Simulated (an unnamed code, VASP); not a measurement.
# Cross-check of AlGaP2 between VASP and the unnamed code, part 3 of 3

Aim: how closely do two programs agree when they are given the same cell, functional and k mesh? Of the first pair: The structure shown is frame 32 of the unnamed code's trajectory.

VASP 6.6.1 and the unnamed code.

So far. Step 6 (VASP: single point, PBE, pair 2): The run ends at a pressure of 1.24 GPa, with forces up to 2.2 eV/Å.

## (9) VASP: single point, PBE, pair 3

Level of this step: PBE; plane waves and PAW (Al, P, Ga_d) (VASP).

The same cell, functional, mesh and smearing now go to VASP, with its own data sets.

Input file INCAR:

```
SYSTEM = AlGaP2
PREC = Accurate
ENCUT = 400
EDIFF = 1E-06
NELM = 120
ISMEAR = -1
SIGMA = 0.025
LREAL = Auto
ALGO = Normal
GGA = PE
NBANDS = 288
LORBIT = 11
LWAVE = .FALSE.
LCHARG = .FALSE.
ISIF = 2
LASPH = .TRUE.
GGA_COMPAT = .FALSE.
EFERMI = MIDGAP
NCORE = 2
```

Input file POSCAR:

```
AlGaP2
1.0
    6.6833100000      0.0000000000      0.0000000000
    0.0000000000     11.5758300000      0.0000000000
    2.2277500000      0.0000000000     19.1032600000
Al P Ga
18 36 18
Direct
    0.4875697304      0.1725923757      0.0100192323
    0.2899991520      0.9967950462      0.1894493401
    0.4923708065      0.5044821840      0.0156360747
    0.9919080817      0.3385329605      0.0095481085
    0.5253200032      0.3282356427      0.3387379955
    0.5974467386      0.1934029784      0.6884427056
    0.1309050414      0.0281336198      0.6820877693
    0.7982114196      0.8568370475      0.1947730387
    0.2457362634      0.6790096261      0.1850155418
    0.5418864933      0.6692651844      0.3480662463
    0.3075913322      0.5073502289      0.5170112326
    0.5923504501      0.5056484071      0.6797164463
    0.8153009867      0.3511022536      0.5076829819
    0.0906705942      0.3501606364      0.6776435017
    0.8659442901      0.1710978824      0.8500172222
    0.0537970605      0.8405703954      0.3501548950
    0.3437460473      0.8498829026      0.5151110334
    0.8910297675      0.8415552060      0.8524618311
    0.4455834868      0.1659578622      0.1393008314
    0.7323842083      0.1757627747      0.3120409815
    0.9694140724      0.0252655749      0.1484929797
    0.2217744014      0.0115646135      0.3100046798
    0.5342726840      0.0060704070      0.4790438909
    0.4428319975      0.5148831660      0.1437398643
    0.7141148274      0.4988238424      0.3138364865
    0.9528976668      0.3494263478      0.1319670046
    0.2106991760      0.3442344955      0.3039533567
    0.4995286126      0.3522166445      0.4665224679
    0.0079682559      0.1852480556      0.4801013021
    0.2909250484      0.1984738891      0.6422882796
    0.5524502905      0.1688172684      0.8162062391
    0.7804995469      0.0238514215      0.6507370993
    0.0554287065      0.0044895269      0.8065324976
    0.3349476278      0.0044031400      0.9776865310
    0.4760698476      0.8331843159      0.1460117278
    0.7282547278      0.8332447868      0.3186838267
    0.9272802012      0.6821368317      0.1446297648
    0.2275245316      0.6715889919      0.3064450780
    0.5138035152      0.6786468011      0.4858228386
    0.0115114806      0.5062444766      0.4719403913
    0.2668248625      0.5041539138      0.6363939977
    0.5643985151      0.4998777625      0.8010098800
    0.7795784588      0.3469038505      0.6359490474
    0.0590952485      0.3303693990      0.7975078599
    0.3208645769      0.3471543725      0.9745090629
    0.8260661228      0.1796761010      0.9712687782
    0.0310408082      0.8495200776      0.4759711170
    0.2707187498      0.8555326054      0.6406027034
    0.5462647775      0.8325191369      0.8147876331
    0.7822379432      0.6739732702      0.6471827322
    0.0555230305      0.6689455529      0.8086734934
    0.3510804612      0.6696712028      0.9784403290
    0.8414274230      0.5000505363      0.9601973695
    0.8435938647      0.8472740184      0.9764563745
    0.7456181609      0.1924008905      0.1874549161
    0.9868099170      0.0210784022      0.0172117220
    0.5512989939      0.0100986279      0.3549760617
    0.7343982194      0.5043526037      0.1860572489
    0.2644371822      0.3338421521      0.1788281162
    0.0563393015      0.1818357733      0.3559497175
    0.3519437059      0.1756418330      0.5159695256
    0.8146841784      0.0113054528      0.5277580895
    0.3802347164      0.9898236239      0.8628317889
    0.5124616278      0.8392573146      0.0241320068
    0.9968298266      0.6762970776      0.0166882511
    0.0254716232      0.5169737289      0.3473752647
    0.3683121505      0.3490203294      0.8467088863
    0.6196380514      0.8461509887      0.6899188934
    0.8599747412      0.6757873949      0.5252035516
    0.1120999705      0.6832253065      0.6836948249
    0.3769684618      0.6585272935      0.8478971652
    0.8790289630      0.4919128909      0.8402544906
```

Input file KPOINTS:

```
Automatic mesh
0
Gamma
1 1 1
0 0 0
```

Potentials, in the order of the species: Al, P and Ga_d (PBE family, release 64).

The run is started by

```
$ mpirun -np 8 vasp_gam
```

Output:

```text
[... set-up lines as in an earlier step ...]
 entering main loop
       N       E                     dE             d eps       ncg     rms          rms(c)
DAV:   1     0.629202576094E+04    0.62920E+04   -0.15951E+05   576   0.186E+03
DAV:   2     0.118597672558E+04   -0.51060E+04   -0.49530E+04   640   0.547E+02
DAV:   3    -0.173386566977E+03   -0.13594E+04   -0.12655E+04   768   0.203E+02
DAV:   4    -0.346735693413E+03   -0.17335E+03   -0.16947E+03   768   0.710E+01
[...]
DAV:  16    -0.343629561837E+03   -0.13802E-04   -0.12345E-04   800   0.418E-02    0.619E-03
DAV:  17    -0.343629562617E+03   -0.77970E-06   -0.11849E-05   648   0.121E-02    0.472E-03
DAV:  18    -0.343629562683E+03   -0.65724E-07   -0.17264E-06   456   0.673E-03
   1 F= -.34362956E+03 E0= -.34362956E+03  d E =-.314583E-12
```

Parts of OUTCAR (step 9):

```text
 POSITION                                       TOTAL-FORCE (eV/Angst)
 -----------------------------------------------------------------------------------
      3.28090      1.99790      0.19140        -0.327402      0.649028      0.656209
      2.36020     11.53873      3.61910        -0.466358      0.279201     -0.747933
      3.32550      5.83980      0.29870         0.888928     -0.084430      0.329252
      6.65050      3.91880      0.18240        -0.985935      0.639225      0.372109
      4.26550      3.79960      6.47100         0.105052      0.902349      1.459917
      5.52660      2.23880     13.15150        -0.063764     -0.815938      0.584437
      2.39440      0.32567     13.03010        -1.214116     -0.307913      0.482046
      5.76860      9.91860      3.72080        -0.732076     -0.100913     -0.532945
      2.05450      7.86010      3.53440         0.227790     -0.155744     -0.601659
      4.39700      7.74730      6.64920        -0.130179     -0.251695      1.538085
      3.20750      5.87300      9.87660         1.193975      0.658184     -0.509483
      5.47310      5.85330     12.98480        -0.512680      0.228792     -0.442684
      6.57990      4.06430      9.69840        -0.427362     -0.507916      0.710098
      2.11560      4.05340     12.94520        -0.833003     -0.265778      0.254558
[...]
-----------------------------------------------------------------------------------
    total drift:                               -0.001553     -0.004388      0.005646

  FREE ENERGIE OF THE ION-ELECTRON SYSTEM (eV)
  ---------------------------------------------------
  free  energy   TOTEN  =      -343.6295626826 eV

  energy  without entropy=     -343.6295626826  energy(sigma->0) =     -343.62956268
```

The run ends at a pressure of 1.34 GPa, with forces up to 2.4 eV/Å.

## (10) Differences

Forces on 7 of the 72 atoms, those with the largest forces and the largest differences (eV/Å; atoms numbered as in POSCAR):

```csv
atom,"unnamed code x, y, z","VASP x, y, z"
P23,"-1.426, 0.970, -0.970","-1.413, 0.962, -0.959"
P24,"-1.286, -0.901, -0.888","-1.269, -0.897, -0.884"
P41,"1.096, 1.722, 0.685","1.099, 1.713, 0.682"
P53,"-0.357, 0.786, 1.687","-0.361, 0.780, 1.681"
Ga58,"1.968, 0.384, 0.418","1.948, 0.382, 0.413"
Ga62,"2.127, 0.233, 0.079","2.108, 0.231, 0.078"
Ga63,"-1.004, 1.099, -1.959","-1.001, 1.089, -1.943"
```

The forces differ by 4.8 meV/Å r.m.s., which is 0.7 % of the r.m.s. force of 0.673 eV/Å (both taken over all components).

## (11) Summary of results

```yaml
r_m_s_force_difference_single_point_pbe_pair_1: 0.63 % of the r.m.s. force
r_m_s_force_difference_single_point_pbe_pair_2: 0.68 % of the r.m.s. force
r_m_s_force_difference_single_point_pbe_pair_3: 0.72 % of the r.m.s. force
```

**Reading.** The r.m.s. force difference is 0.72 % of the r.m.s. force (single point, PBE, pair 3), within the 3 % picked in this series as the mark of a large difference. How closely two codes agree says nothing of how well the functional describes the real material.

[Lines on the potential files, build, host, timing and source positions are cut from VASP's logs without a mark.]

[Logs are printed without paths, hosts, clocks, repeated set-up lines and the standing remarks that a program may print on its own settings, such as how far it seeks lower states.]

[Hosts, paths, dates, database ids (printed as entryN), source tags and the programs' standing remarks are cut or masked in the printed files.]

[VASP runs that did not converge can be left out without a line of their own.]
